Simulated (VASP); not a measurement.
Data:

```
CELL_PARAMETERS angstrom
      0.00000     3.09567     3.09567
      3.09567     0.00000     3.09567
      3.09567     3.09567     0.00000
ATOMIC_POSITIONS crystal
  Cd 0.00000 0.00000 0.00000
  Se 0.25000 0.25000 0.25000
```

All values below come from PBE GGA, VASP's PBE PAW potentials (set 64) (plane waves; VASP). Settings: 480 eV cut-off, 8×8×8 Γ-centred mesh, Gaussian smearing of 0.050 eV, potentials Cd Se.

Each row applies one change to this cell, which was relaxed at other settings and keeps the small stress of the first row; at a fixed cut-off the stress holds a Pulay part, so it need not integrate to ΔE exactly. The atoms keep their fractional coordinates in every row, so the shear rows give the clamped-ion response, which is stiffer than that with relaxed atoms. Stress is in GPa, positive when the cell is compressed; gaps are those on the k-mesh, and 0.00 means metallic.

| change | ΔE (meV/atom) | σxx | σyy | σzz | largest shear component, with its sign (GPa) | gap (eV) |
|---|---|---|---|---|---|---|
| none | 0.0 | 0.32 | 0.32 | 0.32 | 0.00 | 0.50 |
| shear strain γ_xz = -2.0 % | 1.5 | 0.35 | 0.35 | 0.35 | 0.78 | 0.47 |
| biaxial strain of +3.0 % in the xy plane | ? | ? | ? | ? | ? | ? |
| shear strain γ_xy = -0.5 % | 0.1 | 0.32 | 0.32 | 0.32 | 0.20 | 0.49 |
| biaxial strain of +0.5 % in the yz plane | -0.2 | -0.07 | -0.16 | -0.16 | 0.00 | 0.47 |

Problem. Fill in the missing entries.

Solution. 
- biaxial strain of +3.0 % in the xy plane, ΔE (meV/atom): 11.3
- biaxial strain of +3.0 % in the xy plane, σxx: -2.26
- biaxial strain of +3.0 % in the xy plane, σyy: -2.26
- biaxial strain of +3.0 % in the xy plane, σzz: -1.72
- biaxial strain of +3.0 % in the xy plane, largest shear component, with its sign (GPa): 0.00
- biaxial strain of +3.0 % in the xy plane, gap (eV): 0.32

Failed runs are left out, and for metals the shear rows, which the mesh's noise covers.

The compound is CdSe in the zinc blende structure, whereas wurtzite is the usual form.
